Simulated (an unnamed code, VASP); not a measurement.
# HC8 (armchair C ribbon N=16 H edges) in two plane-wave programs

Aim: how closely do two programs agree when they are given the same cell, functional and k mesh? Of the first pair: The structure shown is the start of the unnamed-code relaxation below; VASP solves that cell, so the two are compared at the walk's first step.

Main program and level: unnamed code; plane waves, with VASP 6.6.1 beside it; PBE.

## 1. Starting point

The cell holds 36 atoms: 32 C and 4 H. Its edges and angles: a = 27.300 Å, b = 7.000 Å, c = 4.155 Å, α = 90.0°, β = 90.0°, γ = 90.0°. Vacuum lies along a and b. The structure's axis is c.

## 2. The unnamed code: relaxation, PBE

The unnamed code runs on its default PAW (the set named soft_2) files.

The two programs are compared at the cell with which this relaxation starts, whose forces are those of its first step.

File input.yaml:

```yaml
crystal:
  lattice:
    - [27.3, 0.0, 0.0]
    - [0.0, 7.0, 0.0]
    - [0.0, 0.0, 4.1553870945]
  atoms:
    - { symbol: C, position: [0.162290493, 0.5, 0.006822987] }
    - { symbol: C, position: [0.251519008, 0.5, 0.999833617] }
    - { symbol: C, position: [0.341994555, 0.5, 0.999769322] }
    - { symbol: C, position: [0.432282866, 0.5, 0.000412201] }
    - { symbol: C, position: [0.522546229, 0.5, 0.999954118] }
    - { symbol: C, position: [0.612928489, 0.5, 1.353e-06] }
    - { symbol: C, position: [0.703129, 0.5, 0.000720407] }
    - { symbol: C, position: [0.793550327, 0.5, 0.998915539] }
    - { symbol: C, position: [0.162290493, 0.5, 0.326510346] }
    - { symbol: C, position: [0.251519008, 0.5, 0.333499716] }
    - { symbol: C, position: [0.341994555, 0.5, 0.333564011] }
    - { symbol: C, position: [0.432282866, 0.5, 0.332921132] }
    - { symbol: C, position: [0.522546229, 0.5, 0.333379216] }
    - { symbol: C, position: [0.612928489, 0.5, 0.333331981] }
    - { symbol: C, position: [0.703129, 0.5, 0.332612927] }
    - { symbol: C, position: [0.793550327, 0.5, 0.334417795] }
    - { symbol: H, position: [0.872779169, 0.5, 0.386529315] }
    - { symbol: H, position: [0.127220831, 0.5, 0.446804018] }
    - { symbol: C, position: [0.206449673, 0.5, 0.498915539] }
    - { symbol: C, position: [0.296871, 0.5, 0.500720407] }
    - { symbol: C, position: [0.387071511, 0.5, 0.500001353] }
    - { symbol: C, position: [0.477453771, 0.5, 0.499954118] }
    - { symbol: C, position: [0.567717134, 0.5, 0.500412201] }
    - { symbol: C, position: [0.658005445, 0.5, 0.499769322] }
    - { symbol: C, position: [0.748480992, 0.5, 0.499833617] }
    - { symbol: C, position: [0.837709507, 0.5, 0.506822987] }
    - { symbol: C, position: [0.206449673, 0.5, 0.834417795] }
    - { symbol: C, position: [0.296871, 0.5, 0.832612927] }
    - { symbol: C, position: [0.387071511, 0.5, 0.833331981] }
    - { symbol: C, position: [0.477453771, 0.5, 0.833379216] }
    - { symbol: C, position: [0.567717134, 0.5, 0.832921132] }
    - { symbol: C, position: [0.658005445, 0.5, 0.833564011] }
    - { symbol: C, position: [0.748480992, 0.5, 0.833499716] }
    - { symbol: C, position: [0.837709507, 0.5, 0.826510346] }
    - { symbol: H, position: [0.127220831, 0.5, 0.886529315] }
    - { symbol: H, position: [0.872779169, 0.5, 0.946804018] }
kpoints:
  mp_grid: { grid: [1, 1, 15] }
  band_path: { path: ["Γ", Z], npoints: 50 }
scf:
  occupations: { method: fermi_dirac, width: 0.05 }
hamiltonian:
  xc: pbe
relax:
  max_steps: 40
  f_tol: 0.02
output:
  stress: true
```

Started as:

```console
dft run input.yaml --threads 4 --pin off --max-ram 16384MiB --backend cpu --events-out ev --progress --plain --runs-dir out
```

Numbers of over 12 decimals in the logs are rounded to 6 here.

The log of the run:

```text
Warning: output.stress: scf.convergence.dr2_threshold = 1e-7 eV (the SCF's general default) is looser than the 3.6e-9 eV advised for a printed stress (1e-10 eV for each atom of the cell: 36). What an SCF threshold leaves in a stress goes as its square root, and in the free energy as the threshold itself, and one threshold admits the most on a small cell: [figures from the program's tests cut] Every solve of this run  [...]
Engine: dft, x86_64-unknown-linux-gnu
Pseudopotentials: kind: paw
Pseudopotential: C, paw, valence charge 4, recommended cutoff 420 eV (normal), C.paw
Pseudopotential: H, paw, valence charge 1, recommended cutoff 420 eV (normal), H.paw
Functional definition: PBE
  parameter kappa = 0.804
  parameter beta = 0.066725
  exchange = pbe_x(kappa = kappa, mu = beta*pi^2/3)
  correlation = pbe_c(beta = beta)
Crystal: 36 atoms, lattice volume = 794.094 Å³
Basis set: ecut = 420 eV, 15485 PW (Γ), exchange–correlation on 384×96×60 points (8 copies of the dense FFT grid, shifted against one another)
Bands: 102, of which v1, the nominal top of the filled ones, is band 66 counted from 1 (65 counted from 0)
Symmetry: 8 space group operations
Space group: Pmma (ITA 51), of the structure as read, at distance tolerance 9.3e-5 Å
k-points: 8 of 15
Non-local potential: C, projectors of the file, l = 0: 2, l = 1: 2, l = 2: 1
Non-local potential: H, projectors of the file, l = 0: 2, l = 1: 1
PAW form: soft (Blöchl's): semilocal exchange-correlation on the pseudo side does not see the compensation charge
PAW one-centre angular grid: C, 110 points (default); XC on 64 Gauss nodes
PAW one-centre angular grid: H, 110 points (default); XC on 64 Gauss nodes
Initial density: superposition of atomic densities (neutral atoms: chi_scale 0, normalization atom), corrected by the library's trained network
Initial wavefunctions: pseudopotential atomic-orbital guess
Functional: x = pbe(κ = 0.804, μ = 0.219515), c = pbe(β = 0.066725)
SCF iter   1: F=—  HF=-8092.440351 eV  |F-HF|=—  |Δ(HF+E_count)|=         —  Δρ=2.54e-3  dr2=1.38e-1  ethr=1.77e-3  ⟨swp⟩=10.4  Hψ=5039  notcnv=0  defer=156
preconditioner: auto → Resta (q_TF=auto, 2.023 Å⁻¹)  ε∞=2.1  [insulator: Δε(μ)=0.579 eV  Ē_g=14.676 eV  σ=0.050 eV  W_gap=0.99  n_scr=122 (ndim 8)  ℏωp=15.1 eV  f_vac=0.579  D(μ)=0.02/eV (n_scr^D=0)  ε∞_Penn≈2.1  vacuum switching on, ρ_ref=1.6e-2 e/Å³]
SCF iter   2: F=—  HF=-8092.420572 eV  |F-HF|=—  |Δ(HF+E_count)|=   1.98e-2  Δρ=1.82e-3  dr2=7.64e-2  ethr=1.05e-4  ⟨swp⟩=2.0  Hψ=1245  notcnv=0  defer=227
SCF iter   3: F=—  HF=-8092.413585 eV  |F-HF|=—  |Δ(HF+E_count)|=   6.99e-3  Δρ=9.75e-4  dr2=2.31e-2  ethr=5.79e-5  ⟨swp⟩=2.0  Hψ=900  notcnv=0  defer=227
SCF iter   4: F=—  HF=-8092.412120 eV  |F-HF|=—  |Δ(HF+E_count)|=   1.47e-3  Δρ=5.08e-4  dr2=3.63e-3  ethr=1.75e-5  ⟨swp⟩=1.8  Hψ=884  notcnv=0  defer=227
SCF iter   5: F=—  HF=-8092.413704 eV  |F-HF|=—  |Δ(HF+E_count)|=   1.58e-3  Δρ=1.88e-4  dr2=2.88e-4  ethr=2.75e-6  ⟨swp⟩=2.4  Hψ=1199  notcnv=0  defer=233
SCF iter   6: F=—  HF=-8092.414468 eV  |F-HF|=—  |Δ(HF+E_count)|=   7.64e-4  Δρ=6.52e-5  dr2=2.99e-5  ethr=2.18e-7  ⟨swp⟩=2.5  Hψ=1148  notcnv=0  defer=232
SCF iter   7: F=-8092.414539 eV  HF=-8092.414538 eV  |F-HF|=6.10e-7  |Δ(HF+E_count)|=   7.02e-5  Δρ=1.85e-5  dr2=2.39e-6  ethr=7.58e-9  ⟨swp⟩=4.0  Hψ=2414  notcnv=0
SCF 1 converged in 7 iterations: F = -8092.414539 eV  dr2 = 2.39e-6
  greatest PAW one-centre occupation: 0.689 electrons in one spin orbital (limit 2), on the C atom at site 33 (counted from 0), in its partial waves of l = 0
relax step   1: F+E_penalty+E_count = -8092.41453891 eV  Δ(F+E_penalty+E_count) = +0.000e0 eV  max|allowed force component| = 1.238e0 eV/Å  Δτ_max = 0.0000 Å  (7 SCF iters, dr2 threshold 1.00e-5 eV, accepted)
Initial density: handed on by an earlier stage of this run
Initial wavefunctions: those handed on with the density
iter 1 solved again at ethr=9.19e-5 eV; its pass at ethr=3.10e-3 eV (dr2=1.21e-1 eV) is discarded
[...]
atom   2  C     -0.00039151     0.00000000    -0.00078324
  atom   3  C     -0.00047793     0.00000000    -0.00040419
  atom   4  C      0.00019274    -0.00000000    -0.00051844
  atom   5  C      0.00004004     0.00000000    -0.00135781
  atom   6  C      0.00080416     0.00000000    -0.00152491
  atom   7  C     -0.00127890     0.00000000    -0.00308171
  atom   8  C      0.00104076     0.00000000    -0.00519676
  atom   9  C     -0.00527928     0.00000000    -0.00402967
  atom  10  C     -0.00039151     0.00000000     0.00078324
  atom  11  C     -0.00047793     0.00000000     0.00040419
  atom  12  C      0.00019274     0.00000000     0.00051844
  atom  13  C      0.00004004     0.00000000     0.00135781
  atom  14  C      0.00080416     0.00000000     0.00152491
  atom  15  C     -0.00127890     0.00000000     0.00308171
  atom  16  C      0.00104076     0.00000000     0.00519676
  atom  17  H     -0.00599490    -0.00000000     0.00329154
  atom  18  H      0.00599490     0.00000000    -0.00329154
  atom  19  C     -0.00104076     0.00000000    -0.00519676
  atom  20  C      0.00127890     0.00000000    -0.00308171
  atom  21  C     -0.00080416     0.00000000    -0.00152491
  atom  22  C     -0.00004004     0.00000000    -0.00135781
  atom  23  C     -0.00019274     0.00000000    -0.00051844
  atom  24  C      0.00047793     0.00000000    -0.00040419
  atom  25  C      0.00039151     0.00000000    -0.00078324
[...]
atom  29  C     -0.00080416     0.00000000     0.00152491
  atom  30  C     -0.00004004     0.00000000     0.00135781
  atom  31  C     -0.00019274     0.00000000     0.00051844
  atom  32  C      0.00047793    -0.00000000     0.00040419
  atom  33  C      0.00039151     0.00000000     0.00078324
  atom  34  C      0.00527928     0.00000000    -0.00402967
  atom  35  H      0.00599490     0.00000000     0.00329154
  atom  36  H     -0.00599490     0.00000000    -0.00329154
  max |Σ_I F_I| component: 5.20e-18 eV/Å
--- Stress (GPa, compression-positive) ---
       -0.002248       0.000000       0.000000
        0.000000       0.130920       0.000000
        0.000000       0.000000      10.878083
  P = ⅓ Tr σ = 3.6689 GPa (36.689 kbar)
--- Band table (eV; the first three rows and the last of 8) ---
  k-point 0: bands = [... 62 lower, -1.3682, -0.8505, -0.4234, -0.1905, 0.4491, 0.6427, 1.0952, 1.5205, ... 32 higher]
  k-point 1: bands = [... 62 lower, -1.4169, -1.1018, -0.6108, -0.5827, 0.8064, 0.8333, 1.3545, 1.5703, ... 32 higher]
  k-point 2: bands = [... 62 lower, -1.6399, -1.5090, -1.1803, -1.0096, 1.1400, 1.4094, 1.5621, 1.9169, ... 32 higher]
  k-point 7: bands = [... 62 lower, -3.1042, -2.8033, -2.5844, -2.4610, 1.8501, 1.9908, 2.3337, 2.6839, ... 32 higher]
--- Relaxed structure (4 steps of the walk, 4 accepted, 0 SCFs on fresh bases) ---
  F+E_penalty+E_count = -8092.52362976 eV   max|allowed force component| = 5.995e-3 eV/Å
  atoms:
    - { symbol: C, position: [0.160088, 0.5, 0.00388938] }
    - { symbol: C, position: [0.250100, 0.5, 0.998651] }
    - { symbol: C, position: [0.341106, 0.5, 0.998714] }
    - { symbol: C, position: [0.431893, 0.5, -0.000749327] }
    - { symbol: C, position: [0.522669, 0.5, 0.998841] }
    - { symbol: C, position: [0.613575, 0.5, -0.00115765] }
    - { symbol: C, position: [0.704302, 0.5, -0.000464301] }
    - { symbol: C, position: [0.795186, 0.5, 0.997710] }
    - { symbol: C, position: [0.160088, 0.5, 0.329444] }
    - { symbol: C, position: [0.250100, 0.5, 0.334682] }
    - { symbol: C, position: [0.341106, 0.5, 0.334620] }
    - { symbol: C, position: [0.431893, 0.5, 0.334083] }
    - { symbol: C, position: [0.522669, 0.5, 0.334492] }
    - { symbol: C, position: [0.613575, 0.5, 0.334491] }
    - { symbol: C, position: [0.704302, 0.5, 0.333798] }
    - { symbol: C, position: [0.795186, 0.5, 0.335623] }
    - { symbol: H, position: [0.874669, 0.5, 0.377622] }
    - { symbol: H, position: [0.125331, 0.5, 0.455711] }
    - { symbol: C, position: [0.204814, 0.5, 0.497710] }
    - { symbol: C, position: [0.295698, 0.5, 0.499536] }
    - { symbol: C, position: [0.386425, 0.5, 0.498842] }
    - { symbol: C, position: [0.477331, 0.5, 0.498841] }
    - { symbol: C, position: [0.568107, 0.5, 0.499251] }
    - { symbol: C, position: [0.658894, 0.5, 0.498714] }
    - { symbol: C, position: [0.749900, 0.5, 0.498651] }
    - { symbol: C, position: [0.839912, 0.5, 0.503889] }
    - { symbol: C, position: [0.204814, 0.5, 0.835623] }
    - { symbol: C, position: [0.295698, 0.5, 0.833798] }
    - { symbol: C, position: [0.386425, 0.5, 0.834491] }
    - { symbol: C, position: [0.477331, 0.5, 0.834492] }
    - { symbol: C, position: [0.568107, 0.5, 0.834083] }
    - { symbol: C, position: [0.658894, 0.5, 0.834620] }
    - { symbol: C, position: [0.749900, 0.5, 0.834682] }
    - { symbol: C, position: [0.839912, 0.5, 0.829444] }
    - { symbol: H, position: [0.125331, 0.5, 0.877622] }
    - { symbol: H, position: [0.874669, 0.5, 0.955711] }
```

Run time: 1.9 min. Hardware: 4 threads of Intel Xeon Platinum 8259CL at 2.50GHz (Skylake/Cascade Lake), shared host; peak memory 3.2 GiB.

In the SCF lines HF is the Harris–Foulkes energy and dr2 the Hartree energy of the density residual, in eV; the loop may stop once dr2 is under the threshold and the program's other checks hold. Hψ counts applications of the Hamiltonian.

## 3. VASP: single point, PBE, start cell, pair 1

The same cell, functional, mesh and smearing now go to VASP, with its own data sets.

Lines of VASP's logs that name or quote its potential files are left out.

File INCAR:

```
SYSTEM = HC8
PREC = Accurate
ENCUT = 520
EDIFF = 1E-06
NELM = 120
ISMEAR = -1
SIGMA = 0.05
LREAL = Auto
ALGO = Normal
GGA = PE
NBANDS = 92
LORBIT = 11
LWAVE = .FALSE.
LCHARG = .FALSE.
ISIF = 2
LASPH = .TRUE.
GGA_COMPAT = .FALSE.
EFERMI = MIDGAP
KPAR = 4
```

File POSCAR:

```
HC8
1.0
   27.3000000000      0.0000000000      0.0000000000
    0.0000000000      7.0000000000      0.0000000000
    0.0000000000      0.0000000000      4.1553870945
C H
32 4
Direct
    0.1622904762      0.5000000000      0.0068229991
    0.2515190110      0.5000000000      0.9998336326
    0.3419945421      0.5000000000      0.9997693185
    0.4322828571      0.5000000000      0.0004121644
    0.5225462271      0.5000000000      0.9999540786
    0.6129284982      0.5000000000      0.0000013724
    0.7031290110      0.5000000000      0.0007204389
    0.7935503297      0.5000000000      0.9989155472
    0.1622904762      0.5000000000      0.3265103038
    0.2515190110      0.5000000000      0.3334996704
    0.3419945421      0.5000000000      0.3335639845
    0.4322828571      0.5000000000      0.3329211385
    0.5225462271      0.5000000000      0.3333792244
    0.6129284982      0.5000000000      0.3333319306
    0.7031290110      0.5000000000      0.3326128640
    0.7935503297      0.5000000000      0.3344177557
    0.2064496703      0.5000000000      0.4989155472
    0.2968709890      0.5000000000      0.5007204390
    0.3870715018      0.5000000000      0.5000013724
    0.4774537729      0.5000000000      0.4999540786
    0.5677171429      0.5000000000      0.5004121644
    0.6580054579      0.5000000000      0.4997693185
    0.7484809890      0.5000000000      0.4998336326
    0.8377095238      0.5000000000      0.5068229992
    0.2064496703      0.5000000000      0.8344177558
    0.2968709890      0.5000000000      0.8326128640
    0.3870715018      0.5000000000      0.8333319306
    0.4774537729      0.5000000000      0.8333792244
    0.5677171429      0.5000000000      0.8329211385
    0.6580054579      0.5000000000      0.8335639845
    0.7484809890      0.5000000000      0.8334996704
    0.8377095238      0.5000000000      0.8265103038
    0.8727791575      0.5000000000      0.3865292666
    0.1272208425      0.5000000000      0.4468040364
    0.1272208425      0.5000000000      0.8865292666
    0.8727791575      0.5000000000      0.9468040364
```

File KPOINTS:

```
Automatic mesh
0
Gamma
1 1 15
0 0 0
```

The projector-augmented-wave data sets are C and H (PBE family, release 64).

Started as:

```console
mpirun -np 4 vasp_std
```

The log of the run:

```text
[banner, memory and clock lines left out]
running    4 mpi-ranks, on    1 nodes
[...]
LDA part: xc-table for (Slater+PW92), standard interpolation
 POSCAR, INCAR and KPOINTS ok, starting setup
[...]
entering main loop
       N       E                     dE             d eps       ncg     rms          rms(c)
DAV:   1     0.101384674427E+04    0.10138E+04   -0.56288E+04  1488   0.118E+03
DAV:   2    -0.176911783676E+03   -0.11908E+04   -0.11315E+04  2088   0.281E+02
DAV:   3    -0.329361942045E+03   -0.15245E+03   -0.15149E+03  1752   0.104E+02
DAV:   4    -0.333719706633E+03   -0.43578E+01   -0.43455E+01  1896   0.211E+01
[...]
DAV:  21    -0.307496197320E+03   -0.38928E-05   -0.34375E-07  1104   0.178E-03    0.530E-04
DAV:  22    -0.307496199572E+03   -0.22524E-05   -0.17528E-07  1084   0.113E-03    0.174E-04
DAV:  23    -0.307496200343E+03   -0.77106E-06   -0.60671E-08  1056   0.582E-04
   1 F= -.30749620E+03 E0= -.30749605E+03  d E =-.300270E-03
```

From OUTCAR (step 3):

```text
  Total       10.3428547      0.3269343     62.9535763      0.0000000      0.0000000      0.0000000
  in kB       20.8679041      0.6596277    127.0161122      0.0000000      0.0000000      0.0000000
  external PRESSURE =      49.5145480 kB  Pullay stress =       0.0000000 kB

 POSITION                                       TOTAL-FORCE (eV/Angst)
 -----------------------------------------------------------------------------------
      4.43053      3.50000      0.02835        -0.248593      0.000000     -1.258238
      6.86647      3.50000      4.15470         0.000094      0.000000     -0.567104
      9.33645      3.50000      4.15443         0.026884     -0.000000     -0.469276
     11.80132      3.50000      0.00171        -0.007876      0.000000     -0.530329
     14.26551      3.50000      4.15520        -0.009224      0.000000     -0.499848
     16.73295      3.50000      0.00001         0.002084      0.000000     -0.524720
     19.19542      3.50000      0.00299         0.046503      0.000000     -0.549876
     21.66392      3.50000      4.15088        -0.136409     -0.000000     -0.371591
      4.43053      3.50000      1.35678        -0.248593     -0.000000      1.258238
      6.86647      3.50000      1.38582         0.000094     -0.000000      0.567104
      9.33645      3.50000      1.38609         0.026884     -0.000000      0.469276
     11.80132      3.50000      1.38342        -0.007876     -0.000000      0.530329
     14.26551      3.50000      1.38532        -0.009224      0.000000      0.499848
     16.73295      3.50000      1.38512         0.002084      0.000000      0.524720
[...]
-----------------------------------------------------------------------------------
    total drift:                                0.000000      0.000000      0.000095

  FREE ENERGIE OF THE ION-ELECTRON SYSTEM (eV)
  ---------------------------------------------------
  free  energy   TOTEN  =      -307.4962003431 eV

  energy  without entropy=     -307.4959000732  energy(sigma->0) =     -307.49605021

[... 3 further parts left out ...]
[key lines of the parts left out:]
E-fermi :  -0.6991
```

## 4. Comparison

Known differences besides the potentials themselves: the cutoff is 420 eV in the unnamed code and 520 eV in VASP (PREC = Accurate, projectors in real space). Total energies have different zeros and are not compared.

Forces on 7 of the 36 atoms, those with the largest forces and the largest differences (eV/Å; atoms numbered as in POSCAR):

| atom | unnamed code x, y, z | VASP x, y, z |
| --- | --- | --- |
| C1 | -0.228, 0.000, -1.238 | -0.249, 0.000, -1.258 |
| C9 | -0.228, 0.000, 1.238 | -0.249, 0.000, 1.258 |
| C10 | -0.001, 0.000, 0.561 | 0.000, 0.000, 0.567 |
| C23 | 0.001, 0.000, -0.561 | 0.000, 0.000, -0.567 |
| C24 | 0.228, 0.000, -1.238 | 0.249, 0.000, -1.258 |
| C31 | 0.001, 0.000, 0.561 | 0.000, 0.000, 0.567 |
| C32 | 0.228, 0.000, 1.238 | 0.249, 0.000, 1.258 |

The forces differ by 7.0 meV/Å r.m.s., which is 1.9 % of the r.m.s. force of 0.362 eV/Å (both taken over all components).

## 5. The unnamed code: relaxation, PBE

This run makes the geometry at which the two programs are then compared.

The structure compared here is the end of the unnamed-code relaxation.

This is the run of step 2 again, met here at its other cell.

(Continued in part 2 of 2.)

[Lines on the potential files, build, host, timing and source positions are cut from VASP's logs without a mark.]

[Logs are printed without paths, hosts, clocks, repeated set-up lines and the standing remarks that a program may print on its own settings, such as how far it seeks lower states.]

[Hosts, paths, dates, database ids (printed as entryN), source tags and the programs' standing remarks are cut or masked in the printed files.]

[VASP runs that did not converge can be left out without a line of their own.]
